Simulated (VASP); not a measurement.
Input:

```
CELL_PARAMETERS angstrom
      1.54107    -2.66921     0.00000
      1.54107     2.66921     0.00000
      0.00000     0.00000     3.50313
ATOMIC_POSITIONS crystal
  Mg 0.00000 0.00000 0.00000
  B  0.33333 0.66667 0.50000
  B  0.66667 0.33333 0.50000
```

The numbers are results of PBE GGA, VASP's PBE PAW potentials (set 64) (plane waves; VASP 6.6.1), not measurements. Run with 600 eV cut-off, 18×18×12 Γ-centred mesh, first-order Methfessel-Paxton smearing of 0.10 eV, potentials Mg B.

Each row applies one change to this cell, which was relaxed at other settings and keeps the small stress of the first row; at a fixed cut-off the stress holds a Pulay part, so it need not integrate to ΔE exactly. Stress is in GPa, positive when the cell is compressed.

```json
[
 {"change": "none", "ΔE (meV/atom)": "0.0", "σxx": "-1.06", "σyy": "-1.06", "σzz": "1.00", "largest shear component, with its sign (GPa)": "0.00", "largest force (eV/Å)": "0.000"},
 {"change": "uniaxial strain of +0.5 % along z", "ΔE (meV/atom)": "-0.1", "σxx": "-1.17", "σyy": "-1.17", "σzz": "-0.42", "largest shear component, with its sign (GPa)": "0.00", "largest force (eV/Å)": "0.000"},
 {"change": "uniaxial strain of -0.5 % along z", "ΔE (meV/atom)": "0.5", "σxx": "-0.96", "σyy": "-0.96", "σzz": "2.47", "largest shear component, with its sign (GPa)": "0.00", "largest force (eV/Å)": "0.000"},
 {"change": "uniaxial strain of +1.0 % along z", "ΔE (meV/atom)": "0.2", "σxx": "-1.30", "σyy": "-1.30", "σzz": "-1.76", "largest shear component, with its sign (GPa)": "0.00", "largest force (eV/Å)": "0.000"},
 {"change": "uniaxial strain of -1.0 % along z", "ΔE (meV/atom)": "1.5", "σxx": "-0.83", "σyy": "-0.83", "σzz": "3.95", "largest shear component, with its sign (GPa)": "0.00", "largest force (eV/Å)": "0.000"},
 {"change": "uniaxial strain of +1.5 % along z", "ΔE (meV/atom)": "0.9", "σxx": "-1.44", "σyy": "-1.44", "σzz": "-3.04", "largest shear component, with its sign (GPa)": "0.00", "largest force (eV/Å)": "0.000"},
 {"change": "uniaxial strain of -1.5 % along z", "ΔE (meV/atom)": "3.0", "σxx": "-0.64", "σyy": "-0.64", "σzz": "5.40", "largest shear component, with its sign (GPa)": "0.00", "largest force (eV/Å)": "0.000"},
 {"change": "uniaxial strain of +2.0 % along z", "ΔE (meV/atom)": "2.0", "σxx": "-1.58", "σyy": "-1.58", "σzz": "-4.28", "largest shear component, with its sign (GPa)": "0.00", "largest force (eV/Å)": "0.000"},
 {"change": "uniaxial strain of -2.0 % along z", "ΔE (meV/atom)": "___", "σxx": "___", "σyy": "___", "σzz": "___", "largest shear component, with its sign (GPa)": "___", "largest force (eV/Å)": "___"},
 {"change": "uniaxial strain of +2.5 % along z", "ΔE (meV/atom)": "___", "σxx": "___", "σyy": "___", "σzz": "___", "largest shear component, with its sign (GPa)": "___", "largest force (eV/Å)": "___"},
 {"change": "uniaxial strain of -2.5 % along z", "ΔE (meV/atom)": "7.1", "σxx": "-0.10", "σyy": "-0.10", "σzz": "8.11", "largest shear component, with its sign (GPa)": "0.00", "largest force (eV/Å)": "0.000"},
 {"change": "uniaxial strain of +3.0 % along z", "ΔE (meV/atom)": "5.2", "σxx": "-1.82", "σyy": "-1.82", "σzz": "-6.69", "largest shear component, with its sign (GPa)": "0.00", "largest force (eV/Å)": "0.000"},
 {"change": "uniaxial strain of -3.0 % along z", "ΔE (meV/atom)": "9.8", "σxx": "0.23", "σyy": "0.23", "σzz": "9.43", "largest shear component, with its sign (GPa)": "0.00", "largest force (eV/Å)": "0.000"}
]
```

**Question.** Complete the blanks.

**Answer.** 
- uniaxial strain of -2.0 % along z, ΔE (meV/atom): 4.9
- uniaxial strain of -2.0 % along z, σxx: -0.40
- uniaxial strain of -2.0 % along z, σyy: -0.40
- uniaxial strain of -2.0 % along z, σzz: 6.78
- uniaxial strain of -2.0 % along z, largest shear component, with its sign (GPa): 0.00
- uniaxial strain of -2.0 % along z, largest force (eV/Å): 0.000
- uniaxial strain of +2.5 % along z, ΔE (meV/atom): 3.4
- uniaxial strain of +2.5 % along z, σxx: -1.71
- uniaxial strain of +2.5 % along z, σyy: -1.71
- uniaxial strain of +2.5 % along z, σzz: -5.49
- uniaxial strain of +2.5 % along z, largest shear component, with its sign (GPa): 0.00
- uniaxial strain of +2.5 % along z, largest force (eV/Å): 0.000

Failed runs are left out, and for metals the shear rows, which the mesh's noise covers.

The compound is MgB2 in the AlB2 type structure.
